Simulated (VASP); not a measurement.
VASP runs on RbMnF₃ (space group Pm-3m) share one base input (PBEsol GGA, plane waves, VASP's PBE PAW potentials (set 64)) and change the settings named in each case.

**POSCAR**
```
RbMnF3
1
    4.1465510000     0.0000000000     0.0000000000
    0.0000000000     4.1465510000     0.0000000000
    0.0000000000     0.0000000000     4.1465510000
Rb Mn F
1 1 3
Direct
  0.0000000000   0.0000000000   0.0000000000
  0.5000000000   0.5000000000   0.5000000000
  0.5000000000   0.0000000000   0.5000000000
  0.0000000000   0.5000000000   0.5000000000
  0.5000000000   0.5000000000   0.0000000000
```

INCAR:
```
! general
SYSTEM =RbMnF3
PREC   =Accurate
ENCUT  =400
LREAL  =F
LASPH  =T

! electronic loop
EDIFF  =1E-6
NELM   =100
ALGO   =Normal
LMAXMIX=4

! smearing
ISMEAR =-1
SIGMA  =0.05

! functional
GGA    =PS

! spin
ISPIN  =2

! ions
ISIF   =2

! output
LWAVE  =F
LCHARG =F
LORBIT =11
```

### KPOINTS
```
Automatic mesh
0
Gamma
7 7 7
0 0 0
```

POTCAR, in this order: Rb_sv Mn_pv F (PBE.64 set). Program: vasp_std. The INCAR's line for the spin-polarised start is left out here.

```json
[
 {"change": "base run", "E(σ→0) (eV/atom)": "-5.8264", "pressure (GPa)": "-3.55"},
 {"change": "GGA removed, POTCAR Rb_sv Mn_pv F (LDA.64 set)", "E(σ→0) (eV/atom)": "-6.0753", "pressure (GPa)": "-8.00"},
 {"change": "GGA_COMPAT = .FALSE., ISPIN removed, ISYM = 0, LNONCOLLINEAR = .TRUE., LSORBIT = .TRUE., another spin-polarised start, program vasp_ncl", "E(σ→0) (eV/atom)": "-5.8345", "pressure (GPa)": "-3.55"},
 {"change": "KPOINTS 1×1×1 Γ-centred mesh", "E(σ→0) (eV/atom)": "-5.2266", "pressure (GPa)": "8.24"},
 {"change": "LDAU = .TRUE., LDAUJ = 0 0 0, LDAUL = -1 2 -1, LDAUTYPE = 2, LDAUU = 0 8.0 0", "E(σ→0) (eV/atom)": "-5.5412", "pressure (GPa)": "-2.34"}
]
```
 Energies of different potentials or functionals have different zeros.  All runs start with a moment of 4 μB on Mn. With one Mn per cell the order is ferromagnetic, whereas RbMnF₃'s ground state is antiferromagnetic and needs a larger cell. At 400 eV the pressure can carry a Pulay error.

Left out are runs that ran out of time, are held back, or changed the cell or the kind of run, fixed moments of cells without a moment, rows past the twelfth, gaps on odd meshes, pressures of charged cells and columns that move by less than the noise.

The structure comes from a computed database's RbMnF3 entry (Pm-3m); how it stands against other phases isn't given here. The cell was not relaxed at this level, its lattice was scaled by up to 2.5 %.
